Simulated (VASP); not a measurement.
```xyz
2
Lattice="0.0000 2.6214 2.6214 2.6214 0.0000 2.6214 2.6214 2.6214 0.0000" Properties=species:S:1:pos:R:3 pbc="T T T"
Eu     0.0000     0.0000     0.0000
O      2.6214     2.6214     2.6214
```

All values below come from PBE GGA, VASP's PBE PAW potentials (set 64) (plane waves; VASP). Settings: 520 eV cut-off, KSPACING 0.35 per Å, Gaussian smearing of 0.050 eV, potentials Eu_2 O.

The 4f electrons are frozen in the core of the lanthanide potential, so 4f levels, which can set the real gap, and their magnetism are missing.

Q: Give the stress tensor in GPa (positive for a compressed cell).

A: 
```
-12.09    0.00    0.00
  0.00  -12.09    0.00
  0.00    0.00  -12.09
```
The pressure is its mean diagonal, -12.09 GPa.

The compound is EuO in the rock salt structure. The cell was not relaxed at this level. The run is one of a series of settings (KGAMMA = .TRUE., KSPACING = 0.35, KPOINTS file removed against the base run), some of them coarse on purpose.
